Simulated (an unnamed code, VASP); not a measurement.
# BiSbP2 (alpha-NaFeO2 type (invented)) in two plane-wave programs

One calculation is typed for both programs; each brings its own data sets. How far apart do they land? The cell is generated by rule, not measured, and may not be a known phase. The cell is taken from a series of runs on this material, whose earlier steps may have relaxed, scaled, displaced or heated it; both programs get it as it stands.

Calculated with the unnamed code; plane waves, with VASP 6.6.1 beside it; PBEsol.

### Step 1. The structure

The structure is trigonal, space group R-3m (No. 166). Conventional cell: a = 4.016 Å, b = 4.016 Å, c = 19.676 Å, α = 90.00°, β = 90.00°, γ = 120.00°. Sb has 6 P at 2.84 Å nearest. Nearest to Bi lie 6 P at 2.84 Å. Nearest to P lie 3 Bi at 2.84 Å and 3 Sb at 2.84 Å. Farther neighbours are not listed.

### Step 2. The unnamed code: relaxation of cell and atoms, PBEsol

The unnamed code runs on its default PAW (the set named soft_2) files.

The relaxed volume is the usual yardstick between codes: in a stiff, nearly cubic crystal its relative difference is about their pressure difference at one cell divided by the bulk modulus.

Contents of input.yaml:

```yaml
crystal:
  lattice:
    - [2.008183, 1.159425, 6.558699]
    - [-2.008183, 1.159425, 6.558699]
    - [0.0, -2.31885, 6.558699]
  atoms:
    - { symbol: Sb, position: [1.0, 0.0, 0.0] }
    - { symbol: Bi, position: [0.5, 0.5, 0.5] }
    - { symbol: P, position: [0.25, 0.25, 0.25] }
    - { symbol: P, position: [0.75, 0.75, 0.75] }
kpoints:
  mp_grid: { grid: [6, 6, 6] }
hamiltonian:
  xc: pbesol
scf:
  occupations: { method: gaussian, width: 0.1 }
output:
  forces: true
  stress: true
  eigenvalues: true
relax:
  adjacent_minimum: "off"
  f_tol: 0.05
  max_steps: 80
  cell: { stress_tol: 0.5 }
```

Launch:

```console
$ dft run input.yaml --threads 2 --pin off --max-ram 5120MiB --backend cpu --events-out ev --progress --plain --runs-dir out
```

Numbers of over 12 decimals in the logs are rounded to 6 here.

Log:

```text
The last accepted step is kept in <dir> (removed where the run ends without a failure and the disk answers)
basis.fft_grid_basis auto: the FFT boxes are laid along the combinations [[1, 0, -1], [0, 1, -1], [0, 0, 1]] of the cell's own vectors, 4.016, 4.016 and 6.957 Å long. The dense box has 27×27×48 points. Along the cell's own vectors, as sized, it would have 48×48×48, 3.16 times as many. Of the 12 symmetry operations that the crystal satisfies within crystal.symmetry.tolerance (time reversal apart; of a slab, those that [...]
Engine: dft, aarch64-unknown-linux-gnu
Pseudopotentials: kind: paw
Pseudopotential: Sb, paw, valence charge 15, recommended cutoff 420 eV (normal), Sb.paw
Pseudopotential: Bi, paw, valence charge 15, recommended cutoff 420 eV (normal), Bi.paw
Pseudopotential: P, paw, valence charge 5, recommended cutoff 420 eV (normal), P.paw
Functional definition: PBEsol
  exchange = pbesol_x
  correlation = pbesol_c
Crystal: 4 atoms, lattice volume = 91.625 Å³
Basis set: ecut = 420 eV, 1779 PW (Γ), FFT grids on a1−a3, a2−a3, a3, exchange–correlation on 54×54×96 points (8 copies of the dense FFT grid, shifted against one another)
Bands: 24, of which v1, the nominal top of the filled ones, is band 20 counted from 1 (19 counted from 0)
Symmetry: 12 space group operations
Space group: R-3m (ITA 166), of the structure as read, at distance tolerance 4.5e-5 Å
k-points: 32 of 216
Non-local potential: Sb, projectors of the file, l = 0: 2, l = 1: 2, l = 2: 2, l = 3: 2
Non-local potential: Bi, projectors of the file, l = 0: 2, l = 1: 2, l = 2: 2, l = 3: 2
Non-local potential: P, projectors of the file, l = 0: 2, l = 1: 2, l = 2: 2
PAW form: soft (Blöchl's): semilocal exchange-correlation on the pseudo side does not see the compensation charge
PAW frozen core: Sb, regenerated for the run's functional, and the local potential with it (the file was generated under x = pbe(κ = 0.804, μ = 0.219515), c = pbe(β = 0.066725))
PAW frozen core: Bi, regenerated for the run's functional, and the local potential with it (the file was generated under x = pbe(κ = 0.804, μ = 0.219515), c = pbe(β = 0.066725))
PAW frozen core: P, regenerated for the run's functional, and the local potential with it (the file was generated under x = pbe(κ = 0.804, μ = 0.219515), c = pbe(β = 0.066725))
PAW one-centre angular grid: Sb, 590 points (default); XC on 64 Gauss nodes
PAW one-centre angular grid: Bi, 590 points (default); XC on 64 Gauss nodes
PAW one-centre angular grid: P, 110 points (default); XC on 64 Gauss nodes
Initial density: superposition of atomic densities (neutral atoms: chi_scale 0, normalization atom), corrected by the library's trained network
Initial wavefunctions: pseudopotential atomic-orbital guess
Functional: x = pbesol(κ = 0.804, μ = 0.123457), c = pbesol(β = 0.046)
SCF iter   1: F=—  HF=-20129.795862 eV  |F-HF|=—  |Δ(HF+E_count)|=         —  Δρ=3.94e-3  dr2=2.83e-2  ethr=1.77e-3  ⟨swp⟩=6.8  Hψ=3799  notcnv=0
preconditioner: auto → Kerker (q_TF=auto, 2.376 Å⁻¹)  [metal: Δε(μ)=0.088 eV  Ē_g=8.010 eV  σ=0.100 eV  W_gap=0.46  n_scr=22 (ndim 8)  ℏωp=17.3 eV  f_vac=0.000  D(μ)=0.77/eV (n_scr^D=2)]
SCF iter   2: F=—  HF=-20129.787321 eV  |F-HF|=—  |Δ(HF+E_count)|=   8.54e-3  Δρ=1.90e-3  dr2=5.60e-3  ethr=7.08e-5  ⟨swp⟩=1.9  Hψ=1144  notcnv=0
SCF iter   3: F=—  HF=-20129.785862 eV  |F-HF|=—  |Δ(HF+E_count)|=   1.46e-3  Δρ=4.47e-4  dr2=2.05e-4  ethr=1.40e-5  ⟨swp⟩=3.0  Hψ=1441  notcnv=0
SCF iter   4: F=—  HF=-20129.785837 eV  |F-HF|=—  |Δ(HF+E_count)|=   2.57e-5  Δρ=2.19e-4  dr2=5.24e-5  ethr=5.12e-7  ⟨swp⟩=3.0  Hψ=1472  notcnv=0
SCF iter   5: F=—  HF=-20129.785847 eV  |F-HF|=—  |Δ(HF+E_count)|=   1.01e-5  Δρ=5.37e-5  dr2=3.82e-6  ethr=1.31e-7  ⟨swp⟩=2.3  Hψ=1172  notcnv=0
SCF iter   6: F=—  HF=-20129.785847 eV  |F-HF|=—  |Δ(HF+E_count)|=   5.43e-9  Δρ=1.66e-5  dr2=2.77e-7  ethr=9.55e-9  ⟨swp⟩=2.1  Hψ=1135  notcnv=0
SCF iter   7: F=-20129.785847 eV  HF=-20129.785847 eV  |F-HF|=7.83e-9  |Δ(HF+E_count)|=   4.05e-8  Δρ=2.81e-6  dr2=1.42e-8  ethr=2.50e-10  ⟨swp⟩=7.4  Hψ=4068  notcnv=0
SCF 1 converged in 7 iterations: F = -20129.785847 eV  dr2 = 1.42e-8
  greatest PAW one-centre occupation: 0.997 electrons in one spin orbital (limit 2), on the Sb atom at site 0 (counted from 0), in its partial waves of l = 2
relax step   1: F+E_penalty+E_count = -20129.78584685 eV  Δ(F+E_penalty+E_count) = +0.000e0 eV  max|allowed force component| = 6.229e-1 eV/Å  Δτ_max = 0.0000 Å  P = -0.606 GPa  Ω = 91.625 Å³  (7 SCF iters, dr2 threshold 1.00e-7 eV, accepted)
[...]
relax step   2: F+E_penalty+E_count = -20129.73911567 eV  Δ(F+E_penalty+E_count) = +4.673e-2 eV  max|allowed force component| = 8.705e-1 eV/Å  Δτ_max = 0.1950 Å  P = +0.786 GPa  Ω = 90.117 Å³  energy of the carried Pulay correction = +3.393e-4 eV  (5 SCF iters, dr2 threshold 4.00e-7 eV, rejected (line search))
[...]
relax step   3: F+E_penalty+E_count = -20129.83959003 eV  Δ(F+E_penalty+E_count) = -5.374e-2 eV  max|allowed force component| = 5.295e-4 eV/Å  Δτ_max = 0.0826 Å  P = -0.292 GPa  Ω = 90.959 Å³  energy of the carried Pulay correction = +1.491e-4 eV  (8 SCF iters, accepted)
[...]
relax step   4: F+E_penalty+E_count = -20129.83944906 eV  Δ(F+E_penalty+E_count) = +1.410e-4 eV  max|allowed force component| = 5.436e-4 eV/Å  Δτ_max = 0.0000 Å  P = -0.292 GPa  Ω = 90.959 Å³  stress off target by 2.98e-1 GPa  SCF on the basis re-selected at this cell (its energy is not comparable with the rows above)  (3 SCF iters)
basis re-selected at this cell: Δ(F+E_penalty+E_count) = +1.410e-4 eV, ΔP = -0.000 GPa vs the last step (what re-selecting the basis moved, of the pressure what is left beyond the Pulay correction that the steps carried, after the strain that the cell walked since its last selection, with what the two solves' SCF thresholds leave and, on support functions, any second-order correction that the steps lacked; it is no m [...]
SCF converged after 3 iterations
Free energy (F): -20129.839449 eV
Harris-Foulkes:  -20129.839449 eV  (|F-HF|=4.47e-10)
Internal energy: -20129.836182 eV  (E = F + TS)
E sigma→0 (E₀):  -20129.837815 eV
Entropy (-TS):   -0.003267 eV (-0.817 meV/atom)
Fermi energy:    10.742522 eV
--- Per-component energies (eV) ---
  E_band       = -216.005859
  E_kinetic    = 648.544585
  E_local      = -3138.907040  (includes V_loc(G=0)·N_el)
  E_nonlocal   = 995.546724
  E_hartree    = 1218.850577
  E_xc         = -410.115413
  E_vxc        = -362.620606  (∫ρ·V_xc dr)
  E_paw        = -16117.252328  (= ΣΔE_a)
  E_vpaw       = -796.271389  (= ΣTr[D̂ρ^β])
  E_aug_tail   = -0.000467  (compensation charges beyond the density's cutoff)
  E_ewald      = -3327.016621
  E_core_change = 0.513801  (= ΣΔE_core)
  E_smearing   = -0.003267  (= −TS)
  E_closure    = 0.000000  (closes the sum)
  Σ components = -20129.839449   (vs F -20129.839449, Δ=0.00e0)
--- Forces (eV/Å), atoms counted from 1 ---
  atom   1  Sb    -0.00000000     0.00000000     0.00000000
  atom   2  Bi     0.00000000     0.00000000    -0.00000000
  atom   3  P     -0.00000000     0.00000000    -0.00054364
  atom   4  P      0.00000000     0.00000000     0.00054364
  max |Σ_I F_I| component: 3.84e-29 eV/Å
--- Stress (GPa, compression-positive) ---
       -0.297919       0.000000      -0.000000
        0.000000      -0.297919      -0.000000
       -0.000000      -0.000000      -0.281531
  P = ⅓ Tr σ = -0.2925 GPa (-2.925 kbar)
--- Band table (eV; the first three rows and the last of 32) ---
  k-point 0: bands = [... 16 lower, 8.7199, 9.4500, 9.4500, 10.5091, 10.5091, 10.6198, 11.1490, 14.7544]
  k-point 1: bands = [... 16 lower, 8.4793, 8.6193, 9.0380, 10.2310, 11.7914, 12.1321, 12.3476, 14.2723]
  k-point 2: bands = [... 16 lower, 7.9005, 7.9672, 8.1216, 8.7268, 12.7648, 13.2049, 13.6768, 13.9427]
  k-point 31: bands = [... 16 lower, 8.9432, 8.9432, 9.9810, 10.0363, 12.2901, 12.2901, 12.2970, 12.3613]
--- Relaxed structure (3 steps of the walk, 2 accepted, 1 SCFs on fresh bases) ---
  F+E_penalty+E_count = -20129.83944906 eV   max|allowed force component| = 5.436e-4 eV/Å   (the final SCF, on the basis selected at the relaxed cell)
  cell:  # Å, volume = 90.9595 Å³
    - [2.003317, 1.156616, 6.542712]
    - [-2.003317, 1.156616, 6.542712]
    - [-2.3594713729915913e-18, -2.313231, 6.542712]
  atoms:
    - { symbol: Sb, position: [1.000000, 1.6653345369377348e-16, 0.0] }
    - { symbol: Bi, position: [0.500000, 0.500000, 0.500000] }
    - { symbol: P, position: [0.254196, 0.254196, 0.254196] }
    - { symbol: P, position: [0.745804, 0.745804, 0.745804] }
```

The job ended after 8.4 s (2 threads of Arm Neoverse V2, shared host; peak memory 0.41 GiB).

### Step 3. VASP: relaxation of cell and atoms, PBEsol

The same cell, functional, mesh and smearing now go to VASP, with its own data sets.

Lines of VASP's logs that name or quote its potential files are left out.

Contents of INCAR:

```
SYSTEM = BiSbP2
ALGO = Normal ; EDIFF = 1E-6
EDIFFG = -0.05 ; ENCUT = 600
GGA = PS ; IBRION = 2
ISIF = 3 ; ISMEAR = 0
LASPH = .TRUE. ; LCHARG = .FALSE.
LREAL = .FALSE. ; LWAVE = .FALSE.
NELM = 100 ; NSW = 100
PREC = Accurate ; SIGMA = 0.1
```

Contents of POSCAR:

```
BiSbP2
1.0
    2.0081830000      1.1594250000      6.5586990000
   -2.0081830000      1.1594250000      6.5586990000
    0.0000000000     -2.3188500000      6.5586990000
Sb Bi P
1 1 2
Direct
    1.0000000000      0.0000000000      0.0000000000
    0.5000000000      0.5000000000      0.5000000000
    0.2500000000      0.2500000000      0.2500000000
    0.7500000000      0.7500000000      0.7500000000
```

Contents of KPOINTS:

```
k-points
0
G
  6 6 6
  0 0 0
```

PAW data sets: Sb, Bi_d and P (PBE family, release 64).

Launch:

```console
$ mpirun -np 1 vasp_std > vasp.out
```

Log:

```text
[banner, memory and clock lines left out]
POSCAR found type information on POSCAR SbBiP
 POSCAR found :  3 types and       4 ions
|                                                                             |
|                                                                             |
|     You enforced a specific xc type in the INCAR file but a different       |
|     [... a line on the potential file left out ...]
|     I HOPE YOU KNOW WHAT YOU ARE DOING!                                     |
|                                                                             |

 LDA part: xc-table for (Slater+PW92), standard interpolation
 POSCAR, INCAR and KPOINTS ok, starting setup
 FFT: planning ... GRIDC
 FFT: planning ... GRID_SOFT
 FFT: planning ... GRID
 WAVECAR not read
 entering main loop
N       E                     dE             d eps       ncg     rms          rms(c)
DAV:   1     0.252274545755E+03    0.25227E+03   -0.14943E+04  1216   0.172E+03
DAV:   2     0.309331055223E+01   -0.24918E+03   -0.24275E+03  1326   0.392E+02
DAV:   3    -0.193741989097E+02   -0.22468E+02   -0.21493E+02  1510   0.118E+02
DAV:   4    -0.203789083414E+02   -0.10047E+01   -0.98606E+00  1510   0.240E+01
DAV:   5    -0.204139844284E+02   -0.35076E-01   -0.34932E-01  1782   0.449E+00    0.513E+00
DAV:   6    -0.199990673434E+02    0.41492E+00   -0.12576E+00  1511   0.662E+00    0.302E+00
DAV:   7    -0.200007707888E+02   -0.17034E-02   -0.18651E-01  1431   0.225E+00    0.140E+00
DAV:   8    -0.199974080165E+02    0.33628E-02   -0.12285E-02  1435   0.864E-01    0.352E-01
DAV:   9    -0.199971618660E+02    0.24615E-03   -0.12651E-03  1480   0.261E-01    0.854E-02
DAV:  10    -0.199971803177E+02   -0.18452E-04   -0.18383E-04  1589   0.745E-02    0.353E-02
DAV:  11    -0.199971871753E+02   -0.68577E-05   -0.41044E-05  1564   0.610E-02    0.913E-03
DAV:  12    -0.199971853988E+02    0.17765E-05   -0.55143E-06  1378   0.197E-02    0.395E-03
DAV:  13    -0.199971854719E+02   -0.73049E-07   -0.84403E-07   838   0.752E-03
   1 F= -.19997185E+02 E0= -.19995183E+02  d E =-.199972E+02
[...]
2 F= -.20029601E+02 E0= -.20027679E+02  d E =-.324160E-01
[...]
3 F= -.20042390E+02 E0= -.20040486E+02  d E =-.452041E-01
[...]
4 F= -.20046183E+02 E0= -.20044378E+02  d E =-.379313E-02
[...]
5 F= -.20049737E+02 E0= -.20047942E+02  d E =-.734747E-02
       N       E                     dE             d eps       ncg     rms          rms(c)
DAV:   1    -0.200514308121E+02   -0.16940E-02   -0.65180E-02  1288   0.197E+00    0.183E-01
DAV:   2    -0.200507557849E+02    0.67503E-03   -0.32573E-03  1495   0.621E-01    0.109E-01
DAV:   3    -0.200503738064E+02    0.38198E-03   -0.70612E-04  1690   0.333E-01    0.266E-02
DAV:   4    -0.200503623809E+02    0.11426E-04   -0.99817E-05  1732   0.897E-02    0.101E-02
DAV:   5    -0.200503612383E+02    0.11426E-05   -0.79779E-06  1562   0.259E-02    0.332E-03
DAV:   6    -0.200503609129E+02    0.32542E-06   -0.90880E-07   796   0.108E-02
   6 F= -.20050361E+02 E0= -.20048684E+02  d E =-.623846E-03
[... lines that VASP prints between these steps are left out, but for these:]
 reached required accuracy - stopping structural energy minimisation
```

(Part 1 of 2 ends here.)

[Lines on the potential files, build, host, timing and source positions are cut from VASP's logs without a mark.]

[Logs are printed without paths, hosts, clocks, repeated set-up lines and the standing remarks that a program may print on its own settings, such as how far it seeks lower states.]

[Hosts, paths, dates, database ids (printed as entryN), source tags and the programs' standing remarks are cut or masked in the printed files.]

[VASP runs that did not converge can be left out without a line of their own.]
